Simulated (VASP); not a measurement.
OSZICAR of a VASP run on RuAl (CsCl type):

**OSZICAR**
```
       N       E                     dE             d eps       ncg     rms          rms(c)
DAV:   1     0.109214798610E+03    0.10921E+03   -0.90169E+03  4760   0.124E+03
DAV:   2    -0.125295398417E+02   -0.12174E+03   -0.11701E+03  5136   0.338E+02
DAV:   3    -0.147559608678E+02   -0.22264E+01   -0.21522E+01  5612   0.470E+01
DAV:   4    -0.147781668618E+02   -0.22206E-01   -0.22187E-01  5296   0.478E+00
DAV:   5    -0.147787738013E+02   -0.60694E-03   -0.60692E-03  5948   0.700E-01    0.120E+01
DAV:   6    -0.142062924627E+02    0.57248E+00   -0.35143E+00  5012   0.214E+01    0.241E+00
DAV:   7    -0.141319418147E+02    0.74351E-01   -0.28527E-01  5024   0.632E+00    0.208E+00
DAV:   8    -0.141150125438E+02    0.16929E-01   -0.22089E-02  5260   0.147E+00    0.217E-01
DAV:   9    -0.141147585632E+02    0.25398E-03   -0.54606E-04  5420   0.262E-01    0.123E-01
DAV:  10    -0.141147433675E+02    0.15196E-04   -0.85201E-05  5336   0.978E-02    0.375E-02
DAV:  11    -0.141147428544E+02    0.51315E-06   -0.11062E-05  5456   0.495E-02    0.896E-03
DAV:  12    -0.141147428353E+02    0.19095E-07   -0.72661E-07  5604   0.108E-02
   1 F= -.14114743E+02 E0= -.14114805E+02  d E =0.187158E-03
```

Q: Which electronic solver shows in the log?

A: It is blocked Davidson (ALGO = Normal, or the opening steps of other solvers). The INCAR had ALGO = Normal.

Q: Can the final energy be trusted as converged?

A: Self-consistency was reached. It stopped with EDIFF = 1E-7, NELM = 100 (PBE GGA, plane waves, VASP's PBE PAW potentials (set 64)).

The compound is RuAl in the CsCl type structure. This cell was strained or had an atom moved on purpose. The electron count is odd and the run is not spin-polarised, which forces a metal.
